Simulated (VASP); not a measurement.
Computed with PBE GGA with D3 dispersion (Becke-Johnson damping), VASP's PBE PAW potentials (set 64) (plane waves; VASP 6.6.1).

VASP ran on this input.

**POSCAR**
```
Mg3Sb2
1
    2.2865905229    -3.9604911187     0.0000000000
    2.2865905229     3.9604911187     0.0000000000
    0.0000000000     0.0000000000     7.2004259297
Mg Sb
3 2
Direct
  1.0000000000   0.0000000000   1.0000000000
  0.3333330000   0.6666670000   0.6324425233
  0.6666670000   0.3333330000   0.3675574767
  0.3333330000   0.6666670000   0.2230065051
  0.6666670000   0.3333330000   0.7769934949
```

### INCAR
```
SYSTEM  =  Mg3Sb2
PREC  =  Accurate; ENCUT  =  520; LREAL  =  .FALSE.
LASPH  =  .TRUE.
EDIFF  =  1E-7; NELM  =  100; ALGO  =  Normal
LMAXMIX  =  4
ISMEAR  =  0; SIGMA  =  0.05
GGA  =  PE; IVDW  =  12
IBRION  =  2; NSW  =  30; ISIF  =  4
EDIFFG  =  -0.01
LWAVE  =  .FALSE.; LCHARG  =  .FALSE.
```

KPOINTS:
```
Automatic mesh
0
Gamma
6 6 3
0 0 0
```

POTCAR, in this order: Mg Sb (PBE.64 set). Program: vasp_std.

### Question
What does the run give for the energy per atom (σ→0), dispersion energy?

### Answer

```yaml
energy per atom (σ→0): -3.272 eV/atom
dispersion_energy: -1.750 eV
```

OSZICAR:
```
...
   4 F= -.16360603E+02 E0= -.16360596E+02  d E =-.122209E-02
       N       E                     dE             d eps       ncg     rms          rms(c)
DAV:   1    -0.146106293535E+02   -0.11569E-03   -0.21215E-03   452   0.288E-01    0.148E-02
DAV:   2    -0.146106250970E+02    0.42566E-05   -0.11488E-04   472   0.703E-02    0.832E-03
DAV:   3    -0.146106202908E+02    0.48062E-05   -0.11626E-05   496   0.201E-02    0.276E-03
DAV:   4    -0.146106200472E+02    0.24357E-06   -0.20295E-06   456   0.880E-03    0.100E-03
DAV:   5    -0.146106200332E+02    0.14043E-07   -0.21029E-07   336   0.279E-03
   5 F= -.16360682E+02 E0= -.16360674E+02  d E =-.782361E-04
```

The compound is Mg3Sb2 in the a-la2o3 structure. This cell is one point of a volume scan, at 1.03 of the reference volume. Symmetry was kept, so distortions that lower it aren't found.
